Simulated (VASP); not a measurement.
# BaZnSbF: formation energy of a vacancy on the Zn site

Wanted: what a vacancy on the Zn site costs in BaZnSbF and how the lattice relaxes round it. The start is a cell from a database of measured crystal structures.

Program: VASP 6.6.1. Level of theory: PBEsol; plane waves and PAW (Ba_sv, Sb, Zn, F), in the first sound run; inputs show where later runs differ. Results are calculated unless marked as measured.

### 1. The host crystal

Symmetry: P4/nmm, No. 129, tetragonal system. Conventional cell: a = 4.438 Å, b = 4.438 Å, c = 9.779 Å, α = 90.00°, β = 90.00°, γ = 90.00°. Nearest to Ba lie 4 F at 2.66 Å. Nearest to Sb lie 4 Zn at 2.75 Å. Nearest to Zn lie 4 Sb at 2.75 Å. Nearest to F lie 4 Ba at 2.66 Å. Farther neighbours and most contacts between anions are not listed.

Coordinates:

```cif
data_structure
_symmetry_space_group_name_H-M 'P4/nmm:1'
_symmetry_Int_Tables_number 129
_cell_length_a 4.4383
_cell_length_b 4.4383
_cell_length_c 9.7789
_cell_angle_alpha 90.000
_cell_angle_beta 90.000
_cell_angle_gamma 90.000
_cell_volume 192.63
loop_
_atom_site_label
_atom_site_type_symbol
_atom_site_symmetry_multiplicity
_atom_site_Wyckoff_symbol
_atom_site_fract_x
_atom_site_fract_y
_atom_site_fract_z
_atom_site_occupancy
Ba1 Ba 2 c 0.50000 0.00000 0.64921 1
Sb1 Sb 2 c 0.00000 0.50000 0.83396 1
Zn1 Zn 2 a 0.00000 0.00000 0.00000 1
F1 F 2 b 0.00000 0.00000 0.50000 1
```

### 2. The host at zero pressure

The later steps need the crystal at this functional's own lattice; a raised cutoff keeps the stress reliable while the cell changes.

INCAR reads:

```
SYSTEM = BaZnSbF
PREC = Accurate
ENCUT = 520
EDIFF = 1E-06
NELM = 120
ISMEAR = 0
SIGMA = 0.05
LREAL = .FALSE.
ALGO = Normal
GGA = PS
NBANDS = 42
LORBIT = 11
LWAVE = .FALSE.
LCHARG = .FALSE.
KPAR = 4
IBRION = 2
NSW = 40
ISIF = 3
EDIFFG = -0.02
POTIM = 0.4
```

POSCAR reads:

```
BaZnSbF
1.0
    4.4383500000      0.0000000000      0.0000000000
    0.0000000000      4.4383500000      0.0000000000
    0.0000000000      0.0000000000      9.7789100000
Ba Sb Zn F
2 2 2 2
Direct
    0.5000000000      0.0000000000      0.6492100000
    0.0000000000      0.5000000000      0.3507900000
    0.0000000000      0.5000000000      0.8339600000
    0.5000000000      0.0000000000      0.1660400000
    0.0000000000      0.0000000000      0.0000000000
    0.5000000000      0.5000000000      0.0000000000
    0.0000000000      0.0000000000      0.5000000000
    0.5000000000      0.5000000000      0.5000000000
```

KPOINTS reads:

```
Automatic mesh
0
Gamma
4 4 2
0 0 0
```

The projector-augmented-wave data sets are Ba_sv, Sb, Zn and F (PBE family, release 64).

Launch:

```console
> mpirun -np 4 vasp_std
```

What it wrote:

```text
[banner, memory and clock lines left out]
running    4 mpi-ranks, on    1 nodes
 distrk:  each k-point on    1 cores,    4 groups
 distr:  one band on    1 cores,    1 groups

 POSCAR found type information on POSCAR BaSbZnF
 POSCAR found :  4 types and       8 ions
|                                                                             |
|               ----> ADVICE to this user running VASP <----                  |
|                                                                             |
|     You enforced a specific xc type in the INCAR file but a different       |
|     [... a line on the potential file left out ...]
|     I HOPE YOU KNOW WHAT YOU ARE DOING!                                     |
|                                                                             |

 LDA part: xc-table for (Slater+PW92), standard interpolation
 POSCAR, INCAR and KPOINTS ok, starting setup
 FFT: planning ... GRIDC
 FFT: planning ... GRID_SOFT
 FFT: planning ... GRID
 WAVECAR not read
 entering main loop
       N       E                     dE             d eps       ncg     rms          rms(c)
DAV:   1     0.664328831966E+03    0.66433E+03   -0.29877E+04  1008   0.163E+03
DAV:   2     0.528088483182E+02   -0.61152E+03   -0.58469E+03  1134   0.391E+02
DAV:   3    -0.326966760762E+02   -0.85506E+02   -0.84908E+02  1146   0.162E+02
DAV:   4    -0.372063324218E+02   -0.45097E+01   -0.44984E+01  1416   0.312E+01
DAV:   5    -0.373191079557E+02   -0.11278E+00   -0.11272E+00  1462   0.474E+00    0.103E+01
DAV:   6    -0.346833199544E+02    0.26358E+01   -0.12004E+01  1280   0.354E+01    0.618E+00
DAV:   7    -0.346813445893E+02    0.19754E-02   -0.17147E+00  1186   0.821E+00    0.350E+00
DAV:   8    -0.346465106621E+02    0.34834E-01   -0.16866E-01  1206   0.222E+00    0.858E-01
DAV:   9    -0.346430467239E+02    0.34639E-02   -0.36515E-02  1392   0.908E-01    0.178E-01
DAV:  10    -0.346439576684E+02   -0.91094E-03   -0.50720E-03  1228   0.415E-01    0.895E-02
DAV:  11    -0.346442625898E+02   -0.30492E-03   -0.74086E-04  1316   0.184E-01    0.292E-02
DAV:  12    -0.346442945599E+02   -0.31970E-04   -0.14562E-04  1316   0.560E-02    0.908E-03
DAV:  13    -0.346442967645E+02   -0.22047E-05   -0.12650E-05  1186   0.180E-02    0.327E-03
DAV:  14    -0.346442967752E+02   -0.10665E-07   -0.10475E-06   852   0.625E-03
   1 F= -.34644297E+02 E0= -.34642567E+02  d E =-.346443E+02
 curvature:   0.00 expect dE= 0.000E+00 dE for cont linesearch  0.000E+00
 trial: gam= 0.00000 g(F)=  0.180E-02 g(S)=  0.155E-01 ort = 0.000E+00 (trialstep = 0.100E+01)
 search vector abs. value=  0.173E-01
 bond charge predicted
       N       E                     dE             d eps       ncg     rms          rms(c)
DAV:   1    -0.347842053514E+02   -0.13991E+00   -0.24928E+00  1110   0.132E+01    0.264E+00
DAV:   2    -0.346720936291E+02    0.11211E+00   -0.59503E-01  1180   0.831E+00    0.782E-01
DAV:   3    -0.346598596680E+02    0.12234E-01   -0.22469E-02  1192   0.122E+00    0.419E-01
DAV:   4    -0.346556170979E+02    0.42426E-02   -0.13255E-02  1344   0.535E-01    0.109E-01
DAV:   5    -0.346555823312E+02    0.34767E-04   -0.96279E-04  1260   0.171E-01    0.788E-02
DAV:   6    -0.346555515070E+02    0.30824E-04   -0.22232E-04  1296   0.953E-02    0.236E-02
DAV:   7    -0.346555575573E+02   -0.60503E-05   -0.56706E-05  1224   0.415E-02    0.107E-02
DAV:   8    -0.346555577158E+02   -0.15849E-06   -0.28999E-06  1014   0.101E-02
   2 F= -.34655558E+02 E0= -.34653832E+02  d E =-.112609E-01
[... from here on, the cycles between the ionic steps are left out ...]
   3 F= -.34656547E+02 E0= -.34654822E+02  d E =-.122497E-01
   4 F= -.34661111E+02 E0= -.34659390E+02  d E =-.456467E-02
   5 F= -.34665644E+02 E0= -.34663935E+02  d E =-.909715E-02
   6 F= -.34665831E+02 E0= -.34664120E+02  d E =-.928462E-02
   7 F= -.34666438E+02 E0= -.34664730E+02  d E =-.606780E-03
   8 F= -.34666590E+02 E0= -.34664883E+02  d E =-.758459E-03
   9 F= -.34666621E+02 E0= -.34664917E+02  d E =-.790289E-03
  10 F= -.34666649E+02 E0= -.34664944E+02  d E =-.818365E-03
 curvature:  -1.55 expect dE=-0.671E-03 dE for cont linesearch -0.131E-05
 trial: gam= 0.80118 g(F)=  0.137E-03 g(S)=  0.297E-03 ort = 0.237E-04 (trialstep = 0.141E+01)
 search vector abs. value=  0.900E-03
 bond charge predicted
       N       E                     dE             d eps       ncg     rms          rms(c)
DAV:   1    -0.346685591412E+02   -0.19094E-02   -0.84430E-02  1010   0.178E+00    0.297E-01
DAV:   2    -0.346674752690E+02    0.10839E-02   -0.56604E-03  1192   0.758E-01    0.145E-01
DAV:   3    -0.346671414764E+02    0.33379E-03   -0.37475E-04  1196   0.161E-01    0.670E-02
DAV:   4    -0.346670589082E+02    0.82568E-04   -0.16470E-04  1286   0.839E-02    0.118E-02
DAV:   5    -0.346670589183E+02   -0.10071E-07   -0.28928E-05  1178   0.348E-02    0.696E-03
DAV:   6    -0.346670582109E+02    0.70745E-06   -0.28288E-06  1062   0.101E-02
  11 F= -.34667058E+02 E0= -.34665354E+02  d E =-.408719E-03
 trial-energy change:   -0.000409  1 .order   -0.000418   -0.000637   -0.000198
 step:   2.1937(harm=  2.0436)  dis= 0.00630  next Energy=   -34.667112 (dE=-0.463E-03)
 reached required accuracy - stopping structural energy minimisation
```

It took 3.5 min on 4 MPI ranks of Intel Xeon Platinum 8259CL at 2.50GHz (Skylake/Cascade Lake), shared host; peak memory 1.6 GiB.

Lines that name or quote the potential files are left out of all logs, and their timing lines are given in words.

Parts of OUTCAR (step 2):

```text
ion  position               nearest neighbor table
   1  0.500  0.000  0.649-   7 2.66   8 2.66   8 2.66   7 2.66   3 3.62   3 3.62   3 3.62   3 3.62
                             2 4.29   2 4.29   2 4.29   2 4.29
   2  0.000  0.500  0.351-   7 2.66   8 2.66   7 2.66   8 2.66   4 3.62   4 3.62   4 3.62   4 3.62
                             1 4.29   1 4.29   1 4.29   1 4.29
   3  0.000  0.500  0.834-   5 2.75   6 2.75   5 2.75   6 2.75   1 3.62   1 3.62   1 3.62   1 3.62

  LATTYP: Found a simple tetragonal cell.
 ALAT       =     4.4383500000
 C/A-ratio  =     2.2032759922

 Subroutine GETGRP returns: Found 16 space group operations
 (whereof  8 operations were pure point group operations)

The static configuration has the point symmetry D_2d.
 The point group associated with its full space group is D_4h.

 Found     12 irreducible k-points:

   k-points           NKPTS =     12   k-points in BZ     NKDIM =     12   number of bands    NBANDS=     42

   dimension x,y,z NGX =    36 NGY =   36 NGZ =   80
   dimension x,y,z NGXF=    72 NGYF=   72 NGZF=  160

   ENCUT  =  520.0 eV  38.22 Ry    6.18 a.u.   8.25  8.25 18.18*2*pi/ulx,y,z

   NELECT =      68.0000    total number of electrons

 k-points in reciprocal lattice and weights: Automatic mesh
   0.00000000  0.00000000  0.00000000       0.031
   0.25000000  0.00000000  0.00000000       0.125
   0.50000000  0.00000000  0.00000000       0.062
   0.25000000  0.25000000  0.00000000       0.125
   0.50000000  0.25000000  0.00000000       0.125
   0.50000000  0.50000000  0.00000000       0.031
   0.00000000  0.00000000  0.50000000       0.031
   0.25000000  0.00000000  0.50000000       0.125
   0.50000000  0.00000000  0.50000000       0.062
   0.25000000  0.25000000  0.50000000       0.125
   0.50000000  0.25000000  0.50000000       0.125
   0.50000000  0.50000000  0.50000000       0.031

 average (electrostatic) potential at core
       1 -35.7060       2 -35.7060       3 -87.6645       4 -87.6645       5 -35.4015
       6 -35.4015       7 -76.1013       8 -76.1013

 E-fermi :   4.0341

 k-point     1 :       0.0000    0.0000    0.0000
  band No.  band energies     occupation
    ...
     31       1.9067      2.00000
     32       3.3458      2.00000
     33       3.4269      2.00000
     34       4.0433      0.79423
     35       4.0433      0.79423
     36       5.2179      0.00000
     37       5.9646      0.00000
     38       6.1402      0.00000
     39       6.8470      0.00000
     40       7.9646      0.00000
    ...

 k-point     2 :       0.2500    0.0000    0.0000
  band No.  band energies     occupation
    ...
     30       0.1506      2.00000
     31       2.2735      2.00000
     32       2.5124      2.00000
     33       3.3063      2.00000
     34       3.8015      2.00000
     35       4.6813      0.00000
     36       6.1470      0.00000
     37       6.2689      0.00000
     38       7.0635      0.00000
     39       7.3354      0.00000
    ...

 k-point     3 :       0.5000    0.0000    0.0000
  band No.  band energies     occupation
    ...
     30      -0.5281      2.00000
     31       2.7164      2.00000
     32       2.7164      2.00000
     33       3.1033      2.00000
     34       3.1033      2.00000
     35       5.4573      0.00000
     36       5.4573      0.00000
     37       6.3554      0.00000
     38       6.3554      0.00000
     39       7.0574      0.00000
    ...

  Total        0.0358600      0.0358600      0.0060615      0.0000000      0.0000000      0.0000000
  in kB        0.3055210      0.3055210      0.0516429      0.0000000      0.0000000      0.0000000
  external PRESSURE =       0.2208950 kB  Pullay stress =       0.0000000 kB

  energy-cutoff  :      520.00
  volume of cell :      188.05
      direct lattice vectors                 reciprocal lattice vectors
     4.446005244  0.000000000 -0.000000000     0.224921012  0.000000000  0.000000000
     0.000000000  4.446005244  0.000000000     0.000000000  0.224921012  0.000000000
    -0.000000000  0.000000000  9.513476256     0.000000000  0.000000000  0.105114048

 POSITION                                       TOTAL-FORCE (eV/Angst)
 -----------------------------------------------------------------------------------
      2.22300      0.00000      6.20922         0.000000     -0.000000     -0.018914
      4.44601      2.22300      3.30426        -0.000000      0.000000      0.018914
      4.44601      2.22300      7.91998         0.000000     -0.000000     -0.007518
      2.22300      0.00000      1.59350        -0.000000      0.000000      0.007518
      0.00000      0.00000      0.00000         0.000000     -0.000000      0.000000
      2.22300      2.22300      0.00000         0.000000      0.000000      0.000000
      4.44601      0.00000      4.75674        -0.000000     -0.000000      0.000000
      2.22300      2.22300      4.75674         0.000000      0.000000      0.000000
 -----------------------------------------------------------------------------------
    total drift:                                0.000000      0.000000      0.000000

  FREE ENERGIE OF THE ION-ELECTRON SYSTEM (eV)
  ---------------------------------------------------
  free  energy   TOTEN  =       -34.6670582109 eV

  energy  without entropy=      -34.6636499449  energy(sigma->0) =      -34.66535408

 reached required accuracy - stopping structural energy minimisation

 total charge
# of ion       s       p       d       tot
------------------------------------------
    1        1.999   5.605   0.276   7.881
    2        1.999   5.605   0.276   7.881
    3        1.125   1.382   0.019   2.526
    4        1.125   1.382   0.019   2.526
    5        0.566   0.415   9.744  10.725
    6        0.566   0.415   9.744  10.725
    7        1.733   4.342   0.000   6.075
    8        1.733   4.342   0.000   6.075
--------------------------------------------------
tot         10.849  23.488  20.077  54.414

[... 3 further parts left out ...]
```

The k-mesh is coarse for a metal. Harder data sets than Ba_sv exist (the GW ones), and pressures, volumes and forces can shift noticeably with them. The PAW data sets were made with PBE, which is usual practice but a small mismatch for other functionals. The run keeps the 16 symmetry operations of its start, so it cannot find a distortion of lower symmetry.

Step by step:

```
step  energy less that of the first step (eV)  largest force (eV/Å)  pressure (GPa)  volume (Å³)
   1                                   0.0000                0.1391           -0.80       192.63
   2                                  -0.0113                0.1620           -0.07       189.97
   3                                  -0.0123                0.1700            0.17       189.08
   4                                  -0.0168                0.1074            0.09       188.99
   5                                  -0.0213                0.0734           -0.12       188.69
   6                                  -0.0215                0.0443           -0.09       188.74
   7                                  -0.0221                0.0376            0.04       188.28
   8                                  -0.0223                0.0365            0.08       188.06
   9                                  -0.0223                0.0338            0.19       187.62
  10                                  -0.0224                0.0353            0.12       187.85
  11                                  -0.0228                0.0189            0.02       188.05
```

```
conventional cell, symmetrised  before  after  change
                         a (Å)   4.438  4.446  +0.2 %
                         b (Å)   4.438  4.446  +0.2 %
                         c (Å)   9.779  9.513  -2.7 %
              volume (Å³/atom)   24.08  23.51  -2.4 %
```

The atoms that moved most (Å, as changes of fractional coordinates times the final cell):

```
atom     dx     dy      dz  length
 Ba1  0.000  0.000   0.033   0.033
 Ba2  0.000  0.000  -0.033   0.033
 Sb3  0.000  0.000  -0.014   0.014
 Sb4  0.000  0.000   0.014   0.014
```

Final coordinates:

```xyz
8
Lattice="4.4460 0.0000 0.0000 0.0000 4.4460 0.0000 0.0000 0.0000 9.5135" Properties=species:S:1:pos:R:3 pbc="T T T"
Ba    2.2230    0.0000    6.2092
Ba    0.0000    2.2230    3.3043
Sb    0.0000    2.2230    7.9200
Sb    2.2230    0.0000    1.5935
Zn    0.0000    0.0000    0.0000
Zn    2.2230    2.2230    0.0000
F     0.0000    0.0000    4.7567
F     2.2230    2.2230    4.7567
```

Numbers from this step:

| Property | Result |
| --- | --- |
| electronic cycles | 81 |
| electrons | 68 |
| free energy (TOTEN) | -34.67 eV |
| energy at zero smearing | -34.67 eV |
| Fermi energy | 4.034 eV |
| labelled metallic, from the levels on this mesh | yes |

The run ended after 11 ionic steps, 0.023 eV below its first step, once forces and stress met EDIFFG = -0.02.

Semilocal functionals make gaps too small and can close small ones, so a metal at this level may be a semiconductor in fact.

[end of part 1 of 5]

[Lines on the potential files, build, host, timing and source positions are cut from VASP's logs without a mark.]

[Logs are printed without paths, hosts, clocks, repeated set-up lines and the standing remarks that a program may print on its own settings, such as how far it seeks lower states.]

[Hosts, paths, dates, database ids (printed as entryN), source tags and the programs' standing remarks are cut or masked in the printed files.]

[In band tables of VASP the shares of atoms and orbitals are scaled to a sum of 1 inside the atoms' spheres.]

[Runs that stopped without an error message from VASP are left out.]
